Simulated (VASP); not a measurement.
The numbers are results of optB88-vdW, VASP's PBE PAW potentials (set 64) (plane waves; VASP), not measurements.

VASP input:

### KPOINTS
```
kpoints
0
G
  15 15 15
0 0 0
```

INCAR:
```
AGGAC = 0.0
ALGO = Normal
EDIFF = 1E-7
ENCUT = 520
GGA = BO
ISIF = 2
ISMEAR = 1
LASPH = T
LCHARG = F
LMAXMIX = 4
LREAL = F
LUSE_VDW = T
LWAVE = F
NELM = 100
PARAM1 = 0.1833333333
PARAM2 = 0.22
PREC = Accurate
SIGMA = 0.1
SYSTEM = TiN
```

**POSCAR**
```
TiN
1.0
  0.0000000000   2.1014616878   2.1014616878
  2.1014616878   0.0000000000   2.1014616878
  2.1014616878   2.1014616878   0.0000000000
Ti N
1 1
Cart
  0.0000000000   0.0000000000   0.0000000000
  2.1014616878   2.1014616878   2.1014616878
```

POTCAR, in this order: Ti_sv N (PBE.64 set). Program: vasp_std.

The run wrote:

OUTCAR:
```
 ion  position               nearest neighbor table
   1  0.000  0.000  0.000-   2 2.10   2 2.10   2 2.10   2 2.10   2 2.10   2 2.10
   2  0.500  0.500  0.500-   1 2.10   1 2.10   1 2.10   1 2.10   1 2.10   1 2.10
  LATTYP: Found a face centered cubic cell.
 ALAT       =     4.2029233756
 Subroutine PRICEL returns:
 Original cell was already a primitive cell.
 Subroutine GETGRP returns: Found 48 space group operations
The static configuration has the point symmetry O_h .
The dynamic configuration has the point symmetry O_h .
 Subroutine INISYM returns: Found 48 space group operations
 Subroutine IBZKPT returns following result:
 Found    120 irreducible k-points:

 Following reciprocal coordinates:
            Coordinates               Weight
  0.000000  0.000000  0.000000      1.000000
  0.066667  0.000000  0.000000      8.000000
  0.133333  0.000000  0.000000      8.000000
  0.200000  0.000000  0.000000      8.000000
  0.266667  0.000000  0.000000      8.000000
  0.333333  0.000000  0.000000      8.000000
  0.400000  0.000000  0.000000      8.000000
  0.466667  0.000000  0.000000      8.000000
  0.066667  0.066667  0.000000      6.000000
  0.133333  0.066667  0.000000     24.000000
  0.200000  0.066667  0.000000     24.000000
  0.266667  0.066667  0.000000     24.000000
  0.333333  0.066667  0.000000     24.000000
  0.400000  0.066667  0.000000     24.000000
  0.466667  0.066667  0.000000     24.000000
 -0.466667  0.066667  0.000000     24.000000
 -0.400000  0.066667  0.000000     24.000000
 -0.333333  0.066667  0.000000     24.000000
 -0.266667  0.066667  0.000000     24.000000
 -0.200000  0.066667  0.000000     24.000000
 -0.133333  0.066667  0.000000     24.000000
 -0.066667  0.066667  0.000000     12.000000
  0.133333  0.133333  0.000000      6.000000
  0.200000  0.133333  0.000000     24.000000
  0.266667  0.133333  0.000000     24.000000
  0.333333  0.133333  0.000000     24.000000
  0.400000  0.133333  0.000000     24.000000
  0.466667  0.133333  0.000000     24.000000
 -0.466667  0.133333  0.000000     24.000000
 -0.400000  0.133333  0.000000     24.000000
 -0.333333  0.133333  0.000000     24.000000
 -0.266667  0.133333  0.000000     24.000000
 -0.200000  0.133333  0.000000     24.000000
 -0.133333  0.133333  0.000000     12.000000
  0.200000  0.200000  0.000000      6.000000
  0.266667  0.200000  0.000000     24.000000
  0.333333  0.200000  0.000000     24.000000
  0.400000  0.200000  0.000000     24.000000
  0.466667  0.200000  0.000000     24.000000
 -0.466667  0.200000  0.000000     24.000000
   k-points           NKPTS =    120   k-points in BZ     NKDIM =    120   number of bands    NBANDS=     12
   number of dos      NEDOS =    301   number of ions     NIONS =      2
   total plane-waves  NPLWV =  13824
   dimension x,y,z NGX =    24 NGY =   24 NGZ =   24
   dimension x,y,z NGXF=    48 NGYF=   48 NGZF=   48
   ions per type =               1   1
   PREC   = accura    normal or accurate (medium, high low for compatibility)
   ISTART =      0    job   : 0-new  1-cont  2-samecut
   ICHARG =      2    charge: 1-file 2-atom 10-const
   ISPIN  =      1    spin polarized calculation?
   LNONCOLLINEAR =      F non collinear calculations
   LSORBIT =      F    spin-orbit coupling
   INIWAV =      1    electr: 0-lowe 1-rand  2-diag
   ENCUT  =  520.0 eV  38.22 Ry    6.18 a.u.   5.53  5.53  5.53*2*pi/ulx,y,z
   NELM   =    100;   NELMIN=  2; NELMDL= -5     # of ELM steps
   EDIFF  = 0.1E-06   stopping-criterion for ELM
   LREAL  =      F    real-space projection
   NLSPLINE    = F    spline interpolate recip. space projectors
   LMAXMIX     =    4 max onsite mixed and CHGCAR
...
```

### OSZICAR
```
       N       E                     dE             d eps       ncg     rms          rms(c)
DAV:   1     0.149266886398E+03    0.14927E+03   -0.88815E+03  2884   0.170E+03
DAV:   2    -0.736711430844E+01   -0.15663E+03   -0.15020E+03  3040   0.425E+02
DAV:   3    -0.202338544412E+02   -0.12867E+02   -0.12597E+02  3496   0.118E+02
DAV:   4    -0.208308053862E+02   -0.59695E+00   -0.59663E+00  4084   0.243E+01
DAV:   5    -0.208449772648E+02   -0.14172E-01   -0.14170E-01  3592   0.335E+00    0.191E+01
DAV:   6    -0.158214248151E+02    0.50236E+01   -0.33038E+01  3496   0.727E+01    0.684E+00
DAV:   7    -0.155236413125E+02    0.29778E+00   -0.36754E+00  3332   0.252E+01    0.518E+00
DAV:   8    -0.155233117799E+02    0.32953E-03   -0.58323E-01  3132   0.112E+01    0.161E+00
DAV:   9    -0.155014786794E+02    0.21833E-01   -0.70115E-02  3748   0.405E+00    0.105E+00
DAV:  10    -0.154968448735E+02    0.46338E-02   -0.50065E-02  3196   0.360E+00    0.328E-01
DAV:  11    -0.154961250022E+02    0.71987E-03   -0.33634E-03  3152   0.965E-01    0.106E-01
DAV:  12    -0.154960553240E+02    0.69678E-04   -0.53395E-04  3980   0.329E-01    0.457E-02
DAV:  13    -0.154960471404E+02    0.81836E-05   -0.54704E-05  3364   0.780E-02    0.109E-02
DAV:  14    -0.154960472911E+02   -0.15062E-06   -0.61423E-06  3096   0.374E-02    0.353E-03
DAV:  15    -0.154960472762E+02    0.14817E-07   -0.78856E-07  3092   0.147E-02
   1 F= -.15496047E+02 E0= -.15496161E+02  d E =0.341339E-03
```

**OUTCAR**
```
------------------------ aborting loop because EDIFF is reached ----------------------------------------
  FORCE on cell =-STRESS in cart. coord.  units (eV):
  Direction    XX          YY          ZZ          XY          YZ          ZX
  --------------------------------------------------------------------------------------
  Total        1.0579514      1.0579514      1.0579514      0.0000000      0.0000000      0.0000000
  in kB       91.3233606     91.3233606     91.3233606      0.0000000      0.0000000      0.0000000
  external PRESSURE =      91.3233606 kB  Pullay stress =       0.0000000 kB
  volume of cell :       18.56
      direct lattice vectors                 reciprocal lattice vectors
     0.000000000  2.101461688  2.101461688    -0.237929629  0.237929629  0.237929629
     2.101461688  0.000000000  2.101461688     0.237929629 -0.237929629  0.237929629
     2.101461688  2.101461688  0.000000000     0.237929629  0.237929629 -0.237929629
 POSITION                                       TOTAL-FORCE (eV/Angst)
 -----------------------------------------------------------------------------------
      0.00000      0.00000      0.00000        -0.000000      0.000000      0.000000
      2.10146      2.10146      2.10146         0.000000      0.000000     -0.000000
 -----------------------------------------------------------------------------------
    total drift:                                0.000000     -0.000000     -0.000000
  FREE ENERGIE OF THE ION-ELECTRON SYSTEM (eV)
  ---------------------------------------------------
  free  energy   TOTEN  =       -15.4960472762 eV

  energy  without entropy=      -15.4963886148  energy(sigma->0) =      -15.49616106
```
(Selected blocks of OUTCAR.)

**OUTCAR**
```
 val. band max:       11.6017162010   @ k =  -0.0667   0.0667   0.0000

 cond. band min:      11.6403014096   @ k =  -0.4667   0.2667   0.0667


 Fermi energy:        11.6372188683

 k-point     1 :       0.0000    0.0000    0.0000
  band No.  band energies     occupation
      1     -46.0736      2.00000
      2     -22.1377      2.00000
      3     -22.1377      2.00000
      4     -22.1377      2.00000
      5      -5.4644      2.00000
      6       9.5922      2.00000
      7       9.5922      2.00000
      8       9.5922      2.00000
      9      11.0218      2.00000
     10      11.0218      2.00000
     11      11.0218      2.00000
     12      12.2609     -0.00000

 k-point     2 :       0.0667    0.0000    0.0000
  band No.  band energies     occupation
      1     -46.0689      2.00000
      2     -22.1697      2.00000
      3     -22.1403      2.00000
      4     -22.1403      2.00000
      5      -5.3752      2.00000
      6       9.0923      2.00000
      7       9.2091      2.00000
      8       9.2091      2.00000
      9      11.1542      2.00000
     10      11.1542      2.00000
     11      11.2881      2.00001
     12      12.6600     -0.00000

 k-point     3 :       0.1333    0.0000    0.0000
  band No.  band energies     occupation
      1     -46.0556      2.00000
      2     -22.2593      2.00000
      3     -22.1476      2.00000
      4     -22.1476      2.00000
      5      -5.1177      2.00000
      6       8.0867      2.00000
      7       8.4797      2.00000
      8       8.4797      2.00000
      9      11.4276      2.01157
     10      11.4276      2.01157
     11      11.6952      0.17848
     12      13.5457     -0.00000

 k-point     4 :       0.2000    0.0000    0.0000
  band No.  band energies     occupation
      1     -46.0359      2.00000
      2     -22.3891      2.00000
      3     -22.1585      2.00000
      4     -22.1585      2.00000
      5      -4.7209      2.00000
      6       6.9465      2.00000
...
```

The compound is TiN in the rock salt structure. This cell is one point of a volume scan, at 0.97 of the reference volume. The electron count is odd and the run is not spin-polarised, which forces a metal.
